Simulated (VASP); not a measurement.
Computed with modified Becke-Johnson potential (mBJ) with spin-orbit coupling, VASP's PBE PAW potentials (set 64) (plane waves; VASP).

VASP input:

**KPOINTS**
```
Automatic mesh
0
gamma
  4 4 4
```

POSCAR:
```
Ga4P4
1
    5.5005576531     0.0000000000     0.0000000000
    0.0000000000     5.5005576531     0.0000000000
    0.0000000000     0.0000000000     5.5005576531
Ga P
4 4
Direct
  0.0000000000   0.0000000000   0.0000000000
  0.5000000000   0.5000000000   0.0000000000
  0.5000000000   0.0000000000   0.5000000000
  0.0000000000   0.5000000000   0.5000000000
  0.2500000000   0.2500000000   0.2500000000
  0.7500000000   0.7500000000   0.2500000000
  0.7500000000   0.2500000000   0.7500000000
  0.2500000000   0.7500000000   0.7500000000
```

INCAR:
```
LMAXMIX = 4   ! l cut-off of mixed one-centre charges
LCHARG = .FALSE.
METAGGA = MBJ
LWAVE = .FALSE.
ALGO = Normal
EDIFF = 1E-6   ! SCF stop (eV)
ENCUT = 400
NELM = 200   ! most electronic steps
PREC = Accurate
ISIF = 0
LMIXTAU = .TRUE.
LSORBIT = .TRUE.
ISMEAR = 0   ! Gaussian
GGA_COMPAT = .FALSE.
SIGMA = 0.05   ! width (eV)
MAGMOM = 24*0
SYSTEM = Ga4P4
LREAL = .FALSE.   ! projection in real space or not
LASPH = .TRUE.   ! aspherical one-centre terms
```

POTCAR, in this order: Ga_d P (PBE.64 set). Program: vasp_ncl. Read from the step before: WAVECAR.

The run wrote:

**OSZICAR**
```
       N       E                     dE             d eps       ncg     rms          rms(c)
DAV:   1     0.522182172641E+03    0.52218E+03   -0.80367E+00  2508   0.291E+01    0.237E+00
DAV:   2     0.521645572494E+03   -0.53660E+00   -0.70257E+00  1940   0.157E+01    0.597E+00
DAV:   3     0.521970331997E+03    0.32476E+00   -0.55582E-01  2328   0.519E+00    0.542E+00
DAV:   4     0.523027116555E+03    0.10568E+01   -0.11612E-01  2232   0.256E+00    0.429E+00
DAV:   5     0.525034226386E+03    0.20071E+01   -0.20502E-01  1926   0.220E+00    0.181E+00
DAV:   6     0.526013256421E+03    0.97903E+00   -0.23694E-01  1940   0.224E+00    0.732E-01
DAV:   7     0.526387384602E+03    0.37413E+00   -0.31750E-02  2726   0.810E-01    0.504E-01
DAV:   8     0.526247587654E+03   -0.13980E+00   -0.11018E-02  1964   0.609E-01    0.455E-01
DAV:   9     0.526154496319E+03   -0.93091E-01   -0.42749E-03  2070   0.351E-01    0.232E-01
DAV:  10     0.526049496558E+03   -0.10500E+00   -0.15571E-02  1964   0.645E-01    0.177E-01
DAV:  11     0.525984377633E+03   -0.65119E-01   -0.29303E-03  2418   0.345E-01    0.914E-02
DAV:  12     0.525979645876E+03   -0.47318E-02   -0.10360E-04  2026   0.824E-02    0.108E-01
DAV:  13     0.526020754496E+03    0.41109E-01   -0.57092E-04  2246   0.185E-01    0.618E-02
DAV:  14     0.526041135285E+03    0.20381E-01   -0.51413E-04  2112   0.126E-01    0.115E-01
DAV:  15     0.526039822367E+03   -0.13129E-02   -0.14795E-05  2400   0.230E-02    0.129E-01
DAV:  16     0.526051647978E+03    0.11826E-01   -0.23940E-05  1650   0.252E-02    0.137E-01
DAV:  17     0.526060647697E+03    0.89997E-02   -0.25777E-05  1880   0.255E-02    0.115E-01
DAV:  18     0.526057230734E+03   -0.34170E-02   -0.98144E-06  1608   0.188E-02    0.921E-02
DAV:  19     0.526058393480E+03    0.11627E-02   -0.55315E-06  1628   0.120E-02    0.663E-02
DAV:  20     0.526058277018E+03   -0.11646E-03   -0.30391E-06  1568   0.109E-02    0.584E-02
DAV:  21     0.526063090380E+03    0.48134E-02   -0.16110E-06  1544   0.664E-03    0.331E-02
DAV:  22     0.526064167976E+03    0.10776E-02   -0.87683E-07  1302   0.540E-03    0.306E-02
DAV:  23     0.526068672545E+03    0.45046E-02   -0.87332E-07  1290   0.593E-03    0.145E-02
DAV:  24     0.526071185460E+03    0.25129E-02   -0.15001E-06  1584   0.521E-03    0.646E-03
DAV:  25     0.526071637083E+03    0.45162E-03   -0.16679E-07  1102   0.298E-03    0.439E-03
DAV:  26     0.526072273585E+03    0.63650E-03   -0.11666E-07  1108   0.259E-03    0.135E-03
DAV:  27     0.526071804393E+03   -0.46919E-03   -0.69121E-08  1102   0.205E-03    0.356E-04
DAV:  28     0.526071848415E+03    0.44022E-04   -0.37447E-08  1108   0.133E-03    0.155E-04
DAV:  29     0.526071647542E+03   -0.20087E-03   -0.14624E-08  1096   0.987E-04    0.506E-04
DAV:  30     0.526071733357E+03    0.85815E-04   -0.89114E-09  1108   0.656E-04    0.227E-04
DAV:  31     0.526071769822E+03    0.36465E-04   -0.41471E-09  1102   0.453E-04    0.165E-04
DAV:  32     0.526071785259E+03    0.15437E-04   -0.22668E-09  1108   0.269E-04    0.184E-04
DAV:  33     0.526071831982E+03    0.46723E-04   -0.16854E-09  1102   0.249E-04    0.367E-05
DAV:  34     0.526071825961E+03   -0.60208E-05   -0.96868E-10  1108   0.186E-04    0.524E-05
DAV:  35     0.526071833392E+03    0.74304E-05   -0.60798E-10  1102   0.150E-04    0.324E-05
DAV:  36     0.526071840462E+03    0.70707E-05   -0.36777E-10  1090   0.108E-04    0.156E-05
DAV:  37     0.526071841267E+03    0.80465E-06   -0.22662E-10  1090   0.832E-05
   1 F= 0.52607184E+03 E0= 0.52607184E+03  d E =-.540130E-12  mag=    -0.0000    -0.0000     0.0000
```

File OUTCAR:
```
------------------------ aborting loop because EDIFF is reached ----------------------------------------
  volume of cell :      166.43
      direct lattice vectors                 reciprocal lattice vectors
     5.500557653  0.000000000  0.000000000     0.181799749  0.000000000  0.000000000
     0.000000000  5.500557653  0.000000000     0.000000000  0.181799749  0.000000000
     0.000000000  0.000000000  5.500557653     0.000000000  0.000000000  0.181799749
  FREE ENERGIE OF THE ION-ELECTRON SYSTEM (eV)
  ---------------------------------------------------
  free  energy   TOTEN  =       526.0718412671 eV

  energy  without entropy=      526.0718412671  energy(sigma->0) =      526.07184127

     CMBJ =    1.0000

     CMBJA=   -0.0120

     CMBJB=    1.0230

     CMBJE=    0.5000

    CMBJ =    1.2178

 Ion:    1  E_soc:     -0.0107173

 Ion:    2  E_soc:     -0.0107173

 Ion:    3  E_soc:     -0.0107173

 Ion:    4  E_soc:     -0.0107173

 Ion:    5  E_soc:     -0.0008697

 Ion:    6  E_soc:     -0.0008697

 Ion:    7  E_soc:     -0.0008697

 Ion:    8  E_soc:     -0.0008697
```
(Selected blocks of OUTCAR.)

**OUTCAR**
```
 val. band max:        4.2593069056   @ k =   0.0000   0.0000   0.0000

 cond. band min:       6.7155188485   @ k =   0.2500   0.0000   0.0000


 Fermi energy:         4.4895946540

 k-point     1 :       0.0000    0.0000    0.0000
  band No.  band energies     occupation
      1     -10.6264      1.00000
      2     -10.6264      1.00000
      3     -10.6264      1.00000
      4     -10.6264      1.00000
      5     -10.6264      1.00000
      6     -10.6264      1.00000
      7     -10.5856      1.00000
      8     -10.5856      1.00000
      9     -10.5856      1.00000
     10     -10.5856      1.00000
     11     -10.5566      1.00000
     12     -10.5566      1.00000
     13     -10.5566      1.00000
     14     -10.5566      1.00000
     15     -10.5566      1.00000
     16     -10.5566      1.00000
     17     -10.1778      1.00000
     18     -10.1778      1.00000
     19     -10.1778      1.00000
     20     -10.1778      1.00000
     21     -10.1778      1.00000
     22     -10.1778      1.00000
     23     -10.1734      1.00000
     24     -10.1734      1.00000
     25     -10.0829      1.00000
     26     -10.0829      1.00000
     27     -10.0829      1.00000
     28     -10.0829      1.00000
     29     -10.0829      1.00000
     30     -10.0829      1.00000
     31     -10.0815      1.00000
     32     -10.0815      1.00000
     33     -10.0815      1.00000
     34     -10.0815      1.00000
     35     -10.0665      1.00000
     36     -10.0665      1.00000
     37     -10.0665      1.00000
     38     -10.0665      1.00000
     39     -10.0665      1.00000
     40     -10.0665      1.00000
     41      -7.8102      1.00000
     42      -7.8102      1.00000
     43      -5.0759      1.00000
     44      -5.0759      1.00000
     45      -5.0759      1.00000
     46      -5.0759      1.00000
     47      -5.0759      1.00000
     48      -5.0759      1.00000
     49      -1.9803      1.00000
     50      -1.9803      1.00000
     51      -1.9803      1.00000
...
```

mBJ is a potential without an energy functional, so only the levels count.

The cell is a supercell. The cell's shape comes from a PBE relaxation.
